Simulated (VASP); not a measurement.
# SbMoPbF3 (an interface model) in VASP: single point with PBE

Aim: the single point of SbMoPbF3 (an interface model) with PBE.

Everything below comes from runs of VASP 6.6.1. Logs are shortened: lines on timing, memory, paths and dates and some standing lists are left out, and cuts for length are marked.

## (1) The crystal as given

The cell holds a interface, 6 atoms: a = 4.518 Å, b = 3.840 Å, c = 7.060 Å, α = 89.31°, β = 89.56°, γ = 89.65°.

The cell was built by a generator and needn't be a form met in nature.

## (2) Single point, PBE

The input, INCAR:

```
PREC     = Accurate       # precision mode
ENCUT    = 520            # plane-wave cutoff, eV
EDIFF    = 1E-6           # SCF threshold, eV
ISMEAR   = 1              # smearing method
SIGMA    = 0.1212         # smearing width, eV
LREAL    = False          # projectors in reciprocal space
LASPH    = True           # aspherical terms in the spheres
NELM     = 100            # most SCF steps
ALGO     = Fast           # electronic algorithm
ISIF     = 2              # what is computed and relaxed
LWAVE    = False          # write WAVECAR
LCHARG   = False          # write CHGCAR
GGA      = PE             # functional
NBANDS   = 36             # bands
```

The input, KPOINTS:

```
Automatic mesh
0
Gamma
  4 5 3
```

The input, POSCAR:

```
SbMoPbF3
1.0
    4.5174960000      0.0140650000      0.0174770000
    0.0117270000      3.8399850000      0.0230240000
    0.0269560000      0.0425900000      7.0596650000
F Mo Pb Sb
3 1 1 1
Direct
    0.6353930000      0.8689280000      0.3633850000
    0.1215660000      0.8534910000      0.1139980000
    0.6473220000      0.3791040000      0.1224090000
    0.6418900000      0.8843880000      0.1322900000
    0.2023450000      0.1660790000      0.7872670000
    0.7249570000      0.7177700000      0.7784250000
```

Potentials or basis: VASP PAW PBE potentials, release 64 (F, Mo_sv, Pb_d, Sb).

On the command line:

```sh
cat potpaw_PBE.64/F/POTCAR potpaw_PBE.64/Mo_sv/POTCAR potpaw_PBE.64/Pb_d/POTCAR potpaw_PBE.64/Sb/POTCAR > POTCAR
mpirun -np 1 vasp_std > vasp.out
```

OUTCAR:

```text
PREC = Accurate
   ENCUT = 520
   EDIFF = 1E-6
   ISMEAR = 1
   LREAL = False
   LASPH = True
   NELM = 100
   ISIF = 2
   GGA = PE

 ion  position               nearest neighbor table
   1  0.635  0.869  0.363-   4 1.63
   2  0.122  0.853  0.114-   4 2.17   4 2.36   5 2.61
   3  0.647  0.379  0.122-   4 1.90   4 1.94   6 2.76
   4  0.642  0.884  0.132-   1 1.63   3 1.90   3 1.94   2 2.17   2 2.36   6 2.61   5 3.32   5 3.66

   5  0.202  0.166  0.787-   2 2.61   6 2.77   6 2.91   6 3.01   6 3.18   4 3.32   4 3.66
   6  0.725  0.718  0.778-   4 2.61   3 2.76   5 2.77   5 2.91   5 3.01   5 3.18

  LATTYP: Found a triclinic cell.
 ALAT       =     7.0598449308
 B/A-ratio  =     0.5439314840
 C/A-ratio  =     0.6398938994
 COS(alpha) =     0.0061903486
 COS(beta)  =     0.0077055392
 COS(gamma) =     0.0120398023

  Lattice vectors:

 A1 = (  -0.0269560000,  -0.0425900000,  -7.0596650000)
 A2 = (  -0.0117270000,  -3.8399850000,  -0.0230240000)
 A3 = (  -4.5174960000,  -0.0140650000,  -0.0174770000)

Analysis of symmetry for initial positions (statically):
=====================================================================
 Subroutine PRICEL returns:
 Original cell was already a primitive cell.

 Routine SETGRP: Setting up the symmetry group for a
 triclinic supercell.

 Subroutine GETGRP returns: Found  1 space group operations
 (whereof  1 operations were pure point group operations)
 out of a pool of  2 trial point group operations.

The static configuration has the point symmetry C_1 .

Analysis of symmetry for dynamics (positions and initial velocities):
=====================================================================
 Subroutine PRICEL returns:
 Original cell was already a primitive cell.

 Routine SETGRP: Setting up the symmetry group for a
 triclinic supercell.

 Subroutine GETGRP returns: Found  1 space group operations
 (whereof  1 operations were pure point group operations)
 out of a pool of  2 trial point group operations.

The dynamic configuration has the point symmetry C_1 .

 Subroutine INISYM returns: Found  1 space group operations
 (whereof  1 operations are pure point group operations),
 and found     1 'primitive' translations

----------------------------------------------------------------------------------------

                                     Primitive cell

  volume of cell :     122.4574

  direct lattice vectors                    reciprocal lattice vectors
     4.517496000  0.014065000  0.017477000     0.221366912 -0.000670993 -0.000841200
     0.011727000  3.839985000  0.023024000    -0.000804768  0.260429544 -0.001568063
     0.026956000  0.042590000  7.059665000    -0.000545394 -0.000847689  0.141656977

  length of vectors
     4.517551702  3.840071930  7.059844931     0.221369527  0.260435508  0.141660564

  position of ions in fractional coordinates (direct lattice)
     0.635393000  0.868928000  0.363385000
     0.121566000  0.853491000  0.113998000
     0.647322000  0.379104000  0.122409000
     0.641890000  0.884388000  0.132290000
     0.202345000  0.166079000  0.787267000
     0.724957000  0.717770000  0.778425000

  ion indices of the primitive-cell ions
   primitive index   ion index
                 1           1
                 2           2
                 3           3
                 4           4
                 5           5
                 6           6

----------------------------------------------------------------------------------------

 KPOINTS: Automatic mesh

Automatic generation of k-mesh.
 Grid dimensions read from file:
 generate k-points for:    4    5    3

 Generating k-lattice:

  Cartesian coordinates                     Fractional coordinates (reciprocal lattice)
     0.055341728 -0.000167748 -0.000210300     0.250000000  0.000000000  0.000000000
    -0.000160954  0.052085909 -0.000313613     0.000000000  0.200000000  0.000000000
    -0.000181798 -0.000282563  0.047218992     0.000000000  0.000000000  0.333333333

  Length of vectors
     0.055342382  0.052087102  0.047220188

  Shift w.r.t. Gamma in fractional coordinates (k-lattice)
     0.000000000  0.000000000  0.000000000

 Subroutine IBZKPT returns following result:
 ===========================================

 Found     31 irreducible k-points:

 Following reciprocal coordinates:
            Coordinates               Weight
  0.000000  0.000000  0.000000      1.000000
  0.250000  0.000000  0.000000      2.000000
  0.500000  0.000000  0.000000      1.000000
 -0.000000  0.200000  0.000000      2.000000
  0.250000  0.200000  0.000000      2.000000
  0.500000  0.200000  0.000000      2.000000
[... 16 lines left out ...]
 -0.250000  0.400000  0.333333      2.000000
  0.000000 -0.400000  0.333333      2.000000
 [... further k-points ...]
   k-points           NKPTS =     31   k-points in BZ     NKDIM =     31   number of bands    NBANDS=     36
   number of dos      NEDOS =    301   number of ions     NIONS =      6
   total plane-waves  NPLWV =  58320
   dimension x,y,z NGX =    36 NGY =   30 NGZ =   54
   dimension x,y,z NGXF=    72 NGYF=   60 NGZF=  108
   ions per type =               3   1   1   1
   NGX,Y,Z   is equivalent  to a cutoff of  13.25, 12.99, 12.72 a.u.
   NGXF,Y,Z  is equivalent  to a cutoff of  26.50, 25.98, 25.43 a.u.
 SYSTEM =  unknown system
   PREC   = accura    normal or accurate (medium, high low for compatibility)
   ISTART =      0    job   : 0-new  1-cont  2-samecut
   ICHARG =      2    charge: 1-file 2-atom 10-const
   ISPIN  =      1    spin polarized calculation?
   LNONCOLLINEAR =      F non collinear calculations
   LSORBIT =      F    spin-orbit coupling
   LASPH  =      T    aspherical Exc in radial PAW
   ENCUT  =  520.0 eV  38.22 Ry    6.18 a.u.   8.40  7.14 13.13*2*pi/ulx,y,z
   NELM   =    100;   NELMIN=  2; NELMDL= -5     # of ELM steps
   EDIFF  = 0.1E-05   stopping-criterion for ELM
   LREAL  =      F    real-space projection
   EDIFFG = 0.1E-04   stopping-criterion for IOM
   NSW    =      0    number of steps for IOM
   IBRION =     -1    ionic relax: 0-MD 1-quasi-New 2-CG
   NFREE  =      0    steps in history (QN), initial steepest desc. (CG)
   ISIF   =      2    stress and relaxation
   ISYM   =      2    0-nonsym 1-usesym 2-fastsym
   POTIM  = 0.5000    time-step for ionic-motion
   TEBEG  =    0.0;   TEEND  =   0.0 temperature during run
   PSTRESS=    0.0 pullay stress
   NELECT =      54.0000    total number of electrons
   NUPDOWN=      -1.0000    fix difference up-down
   EMIN   =  10.00;   EMAX   =-10.00  energy-range for DOS
   EFERMI =   0.00;   METHOD = LEGACY
   ISMEAR =     1;   SIGMA  =   0.12  broadening in eV -4-tet -1-fermi 0-gaus
   EFERMI_NEDOS =   21; number of points for ismear=-14 and -15
   IALGO  =     68    algorithm
   IMIX   =      4    mixing-type and parameters
     AMIX     =   0.40;   BMIX     =  1.00
     AMIX_MAG =   1.60;   BMIX_MAG =  1.00
  volume/ion in A,a.u.               =      20.41       137.73
  Fermi-wavevector in a.u.,A,eV,Ry     =   1.246075  2.354741 21.125822  1.552704
  Thomas-Fermi vector in A             =   2.380269
   LORBIT       =      0    0 simple, 1 ext, 2 COOP (PROOUT), +10 PAW based schemes
   GGA     = PE    functional components
   LHFCALC =     F    Hartree Fock is set to
   AEXX    =    0.0000 exact exchange contribution
   IVDW    =     0    specifies the selected vdW correction
   LEPSILON=     F    determine dielectric tensor
   LRPA    =     F    only Hartree local field effects (RPA)
 non-spin polarized calculation
 RMM-DIIS sequential band-by-band and
 Methfessel and Paxton  Order N= 1 SIGMA  =   0.12
  energy-cutoff  :      520.00
  volume of cell :      122.46
 maximum number of plane-waves:      3318
 NGX is ok and might be reduce to    36
   NGX = 17   NGY = 15   NGZ = 27

 number of electron      54.0000001 magnetization

 Free energy of the ion-electron system (eV)
  ---------------------------------------------------
  ext. energy  EPLUGINS =         0.00000000
  ---------------------------------------------------
  free energy    TOTEN  =       -28.11820626 eV

  energy without entropy =      -28.11507940  energy(sigma->0) =      -28.11716398

 E-fermi :   5.2805     XC(G=0):  -9.1730

 val. band max:        5.2569830398   @ k =  -0.2500  -0.2000   0.3333
 cond. band min:       5.2904621453   @ k =   0.2500  -0.4000   0.3333
 fundamental gap:      0.0334791055
 Fermi energy:         5.2804801365

 k-point     1 :       0.0000    0.0000    0.0000
  band No.  band energies     occupation
      1     -57.2959      2.00000
      2     -32.5744      2.00000
      3     -31.5175      2.00000
      4     -31.1724      2.00000
      5     -21.7059      2.00000
      6     -20.4823      2.00000
[... 28 lines left out ...]
     35      12.2984      0.00000
     36      12.5432      0.00000

 k-point     2 :       0.2500    0.0000    0.0000
  band No.  band energies     occupation
      1     -57.2958      2.00000
      2     -32.5742      2.00000
      3     -31.5176      2.00000
      4     -31.1845      2.00000
      5     -21.7043      2.00000
      6     -20.4813      2.00000
[... 28 lines left out ...]
     35      10.7386      0.00000
     36      11.4945      0.00000

 k-point     3 :       0.5000    0.0000    0.0000
  band No.  band energies     occupation
      1     -57.2958      2.00000
      2     -32.5739      2.00000
      3     -31.5176      2.00000
      4     -31.1965      2.00000
      5     -21.7027      2.00000
      6     -20.4804      2.00000
[... 28 lines left out ...]
     35      10.1966      0.00000
     36      10.7122      0.00000
[... 742 lines left out ...]
 k-point    23 :      -0.2500    0.4000    0.3333
  band No.  band energies     occupation
      1     -57.2925      2.00000
      2     -32.5708      2.00000
      3     -31.7700      2.00000
      4     -31.1826      2.00000
      5     -20.7691      2.00000
      6     -20.4743      2.00000
[... 28 lines left out ...]
     35      11.3469      0.00000
     36      11.7525      0.00000

 k-point    24 :       0.0000   -0.4000    0.3333
  band No.  band energies     occupation
      1     -57.2926      2.00000
      2     -32.5710      2.00000
      3     -31.7702      2.00000
      4     -31.1704      2.00000
      5     -20.7701      2.00000
      6     -20.4753      2.00000
[... 28 lines left out ...]
     35      11.2734      0.00000
     36      12.9140      0.00000

 [... further k-points ...]

------------------------ aborting loop because EDIFF is reached ----------------------------------------

  FORCE on cell =-STRESS in cart. coord.  units (eV):
  Direction    XX          YY          ZZ          XY          YZ          ZX
  --------------------------------------------------------------------------------------
  -------------------------------------------------------------------------------------
  Total        3.3616223     14.4751219     29.9352303      1.0503973     -1.8495114     -0.4601921
  in kB       43.9819306    189.3858844    391.6588829     13.7429184    -24.1981627     -6.0209435
  external PRESSURE =     208.3422326 kB  Pullay stress =       0.0000000 kB

 VOLUME and BASIS-vectors are now :
 -----------------------------------------------------------------------------
  energy-cutoff  :      520.00
  volume of cell :      122.46
      direct lattice vectors                 reciprocal lattice vectors
     4.517496000  0.014065000  0.017477000     0.221366912 -0.000670993 -0.000841200
     0.011727000  3.839985000  0.023024000    -0.000804768  0.260429544 -0.001568063
     0.026956000  0.042590000  7.059665000    -0.000545394 -0.000847689  0.141656977

 POSITION                                       TOTAL-FORCE (eV/Angst)
 -----------------------------------------------------------------------------------
      2.89037      3.36108      2.59649        -0.093140     -0.822264     12.498738
      0.56226      3.28396      0.82656         0.407483      0.114185      1.258098
      2.93202      1.47007      0.88421        -0.203839     -0.215157      1.679116
      2.91367      3.41070      0.96550        -0.392077      0.914179    -12.826389
      0.93726      0.67412      5.56520         0.735834      0.919498     -0.393256
      3.30439      2.79958      5.52462        -0.454259     -0.910441     -2.216307
 -----------------------------------------------------------------------------------
    total drift:                                0.001680     -0.000740     -0.000357

  FREE ENERGIE OF THE ION-ELECTRON SYSTEM (eV)
  ---------------------------------------------------
  free  energy   TOTEN  =       -28.1182062615 eV

  energy  without entropy=      -28.1150794032  energy(sigma->0) =      -28.11716398
```

Wall time 3.3 min (1 thread of Intel Xeon Platinum 8375C at 2.90GHz (Ice Lake), shared host); peak memory 0.32 GiB.

What came out:

```yaml
Free_energy: -28.1182 eV
Pressure: 20.8 GPa
Largest_force: 12.865 eV/Å
Band_gap_on_the_k_mesh: none (metal or under the smearing width)
```

Forces on the atoms (eV/Å):
```
F    -0.093  -0.822  12.499
F     0.407   0.114   1.258
F    -0.204  -0.215   1.679
Mo   -0.392   0.914 -12.826
Pb    0.736   0.919  -0.393
Sb   -0.454  -0.910  -2.216
```

Caveat: so large a pressure means that the cell lies far from this level's equilibrium, or that cutoff or potentials fall short.
